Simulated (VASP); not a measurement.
Computed with AM05 GGA, VASP's PBE PAW potentials (set 64) (plane waves; VASP).

VASP ran on this input.

**INCAR**
```
# general
SYSTEM  = KNbO3
PREC    = Accurate
ENCUT   = 520
LREAL   = .False.
LASPH   = .True.

# electronic loop
EDIFF   = 1E-6
NELM    = 100   # most electronic steps
ALGO    = Normal
LMAXMIX = 4

# smearing
ISMEAR  = 0   # Gaussian
SIGMA   = 0.05   # width (eV)

# functional
GGA     = AM

# ions
ISIF    = 2

# output
LWAVE   = .False.
LCHARG  = .False.
```

**KPOINTS**
```
kpoints
0
G
  5 5 5
```

POSCAR:
```
KNbO3
1
    4.0129700000     0.0000000000     0.0000000000
    0.0000000000     4.0129700000     0.0000000000
    0.0000000000     0.0000000000     4.1102900000
K Nb O
1 1 3
Direct
  0.5000000000   0.5000000000   0.4999500000
  0.0000000000   0.0000000000   0.0149200000
  0.5000000000   0.0000000000   0.9741400000
  0.0000000000   0.5000000000   0.9741400000
  0.0000000000   0.0000000000   0.4716500000
```

POTCAR, in this order: K_sv Nb_sv O (PBE.64 set). Program: vasp_std.

Q: What will the output report for the number of irreducible k-points (NKPTS), number of bands (NBANDS), largest plane-wave count, number of space-group operations, FFT grid (NGX, NGY, NGZ)?

A: 
```yaml
number of irreducible k-points (NKPTS): 18
number of bands (NBANDS): 24
largest_plane_wave_count: 1796
number_of_space_group_operations: 8
FFT grid (NGX, NGY, NGZ): 30 × 30 × 32
```

The structure comes from a computed database's KNbO3 entry (P4mm); how it stands against other phases isn't given here. The cell was not relaxed at this level. The run is one of a series of settings (GGA = AM against the base run), some of them coarse on purpose.
